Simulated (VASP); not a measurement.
Here is the system:

```
CELL_PARAMETERS angstrom
      4.01297     0.00000     0.00000
      0.00000     4.01297     0.00000
      0.00000     0.00000     4.11029
ATOMIC_POSITIONS crystal
  K  0.50000 0.50000 0.49995
  Nb 0.00000 0.00000 0.01492
  O  0.50000 0.00000 0.97414
  O  0.00000 0.50000 0.97414
  O  0.00000 0.00000 0.47165
```

Computed with PBE GGA, VASP's PBE PAW potentials (set 64) (plane waves; VASP). Run with 400 eV cut-off, 8×8×8 Γ-centred mesh, Gaussian smearing of 0.010 eV, potentials K_sv Nb_sv O.

The path is coarsely sampled, so an indirect gap can come out somewhat too large.

Problem. Give the energies of bands 12 to 23 at the high-symmetry points, in eV from the valence-band maximum.

Solution. 
```
band      Γ      X      M      Z      R      A
----  -----  -----  -----  -----  -----  -----
12    -2.33  -5.03  -5.22  -4.98  -5.13  -5.21
13    -2.29  -2.71  -4.83  -2.83  -4.78  -5.07
14    -2.29  -2.53  -4.41  -2.83  -4.36  -4.47
15    -1.53  -2.21  -2.88  -2.03  -2.98  -3.88
16    -1.53  -2.17  -2.88  -2.01  -2.75  -3.80
17    -1.17  -2.05  -1.67  -2.01  -1.49  -3.80
18    -1.07  -1.53  -1.51  -1.54  -1.45  -0.20
19    -0.85  -1.52  -1.51  -0.84  -1.44  -0.20
20    -0.85  -1.17  -0.03  -0.84  -0.23   0.00
21     1.55   2.28   4.17   1.64   4.07   5.06
22     2.19   4.04   4.17   4.08   4.11   5.06
23     2.19   4.16   5.08   4.08   4.96   5.13
```

The gap is indirect, 1.55 eV, from the valence maximum at M-A at 0.80 to the conduction minimum at Γ.

The structure comes from a computed database's KNbO3 entry (P4mm); how it stands against other phases isn't given here. The cell was not relaxed at this level.
